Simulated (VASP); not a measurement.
Calculation: PBE GGA with D3 dispersion (Becke-Johnson damping), VASP's PBE PAW potentials (set 64) (plane waves; VASP).

VASP input:

**KPOINTS**
```
Regular mesh
0
G
  1 1 1
```

POSCAR:
```
Si2H6
13.0
  0.9230769231   0.0000000000   0.0000000000
  0.0000000000   0.9615384615   0.0000000000
  0.0000000000   0.0000000000   1.0000000000
Si H
2 6
Direct
  0.5000000000   0.5000218126   0.5901368925
  0.5000000000   0.4999781874   0.4098631075
  0.5000000000   0.6121695508   0.6298982588
  0.3988174367   0.4439224353   0.6298972800
  0.6011825633   0.4439224353   0.6298972800
  0.5000000000   0.3878304492   0.3701017412
  0.3988174367   0.5560775647   0.3701027200
  0.6011825633   0.5560775647   0.3701027200
```

INCAR:
```
SYSTEM = Si2H6
PREC = Normal; ENCUT = 450; LREAL = Auto
LASPH = T; SYMPREC = 1E-4
EDIFF = 1E-6; NELM = 100; NELMIN = 4
ALGO = Normal
ISMEAR = 0; SIGMA = 0.05
GGA = PE; IVDW = 12
LWAVE = F; LCHARG = F; LORBIT = 11
LVHAR = T
```

POTCAR, in this order: Si H (PBE.64 set). Program: vasp_gam. Read from the step before: WAVECAR.

The run wrote:

### OSZICAR
```
       N       E                     dE             d eps       ncg     rms          rms(c)
DAV:   1    -0.309528438279E+02   -0.30953E+02   -0.60720E-06    36   0.135E-02    0.284E-03
DAV:   2    -0.309528433087E+02    0.51925E-06   -0.59892E-07    36   0.497E-03    0.139E-03
DAV:   3    -0.309528430618E+02    0.24684E-06   -0.35974E-07    32   0.327E-03    0.220E-04
DAV:   4    -0.309528430674E+02   -0.55609E-08   -0.42552E-08    40   0.129E-03
   1 F= -.31090790E+02 E0= -.31090790E+02  d E =-.602395E-12
```

OUTCAR:
```
------------------------ aborting loop because EDIFF is reached ----------------------------------------
 Edisp (eV)   -0.13795
  FORCE on cell =-STRESS in cart. coord.  units (eV):
  Direction    XX          YY          ZZ          XY          YZ          ZX
  --------------------------------------------------------------------------------------
  Total      -0.17676    -0.18564    -0.14887     0.00000     0.00419     0.00000
  in kB      -0.14523    -0.15252    -0.12232     0.00000     0.00344     0.00000
  external pressure =       -0.14 kB  Pullay stress =        0.00 kB
  volume of cell :     1950.00
      direct lattice vectors                 reciprocal lattice vectors
    12.000000000  0.000000000  0.000000000     0.083333333  0.000000000  0.000000000
     0.000000000 12.500000000  0.000000000     0.000000000  0.080000000  0.000000000
     0.000000000  0.000000000 13.000000000     0.000000000  0.000000000  0.076923077
 POSITION                                       TOTAL-FORCE (eV/Angst)
 -----------------------------------------------------------------------------------
      6.00000      6.25027      7.67178         0.000000     -0.003566     -0.007952
      6.00000      6.24973      5.32822         0.000000      0.003566      0.007952
      6.00000      7.65212      8.18868         0.000000      0.001437      0.007589
      4.78581      5.54903      8.18866         0.001207      0.001434      0.006950
      7.21419      5.54903      8.18866        -0.001207      0.001434      0.006950
      6.00000      4.84788      4.81132         0.000000     -0.001437     -0.007589
      4.78581      6.95097      4.81134         0.001207     -0.001434     -0.006950
      7.21419      6.95097      4.81134        -0.001207     -0.001434     -0.006950
 -----------------------------------------------------------------------------------
    total drift:                               -0.000000     -0.000000     -0.000000
  FREE ENERGIE OF THE ION-ELECTRON SYSTEM (eV)
  ---------------------------------------------------
  free  energy   TOTEN  =       -31.0907896296 eV

  energy  without entropy=      -31.0907896296  energy(sigma->0) =      -31.09078963

 total charge

# of ion       s       p       d       tot
------------------------------------------
    1        0.727   1.022   0.000   1.750
    2        0.727   1.022   0.000   1.750
    3        0.569   0.013   0.000   0.582
    4        0.569   0.013   0.000   0.582
    5        0.569   0.013   0.000   0.582
    6        0.569   0.013   0.000   0.582
    7        0.569   0.013   0.000   0.582
    8        0.569   0.013   0.000   0.582
--------------------------------------------------
tot          4.866   2.122   0.000   6.989
```
(Selected blocks of OUTCAR.)

The cell is a molecule in a box.
